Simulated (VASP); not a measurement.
Given:

```
CELL_PARAMETERS angstrom
      1.46590    -2.53901     0.00000
      1.46590     2.53901     0.00000
      0.00000     0.00000     3.15441
ATOMIC_POSITIONS crystal
  Al 0.00000 0.00000 0.00000
  B  0.33333 0.66667 0.50000
  B  0.66667 0.33333 0.50000
```

The numbers are results of PBE GGA, VASP's PBE PAW potentials (set 64) (plane waves; VASP 6.6.1), not measurements. Run with 620 eV cut-off, 12×12×10 Γ-centred mesh, first-order Methfessel-Paxton smearing of 0.10 eV, potentials Al B.

Question: Estimate the energy per atom (σ→0), pressure, band gap (on the k-mesh) with the smallest direct gap where there is one.

Answer: 
```json
{
  "band gap (on the k-mesh)": "none (metal, semimetal or under 0.01 eV)",
  "energy per atom (σ→0)": "-5.718 eV/atom",
  "pressure": "19.97 GPa"
}
```

Total energies compare only between runs with the same potentials, cut-off and functional.

The compound is AlB2 in the AlB2 type structure. It was relaxed first under an external pressure of 20 GPa. The electron count is odd and the run is not spin-polarised, which forces a metal.
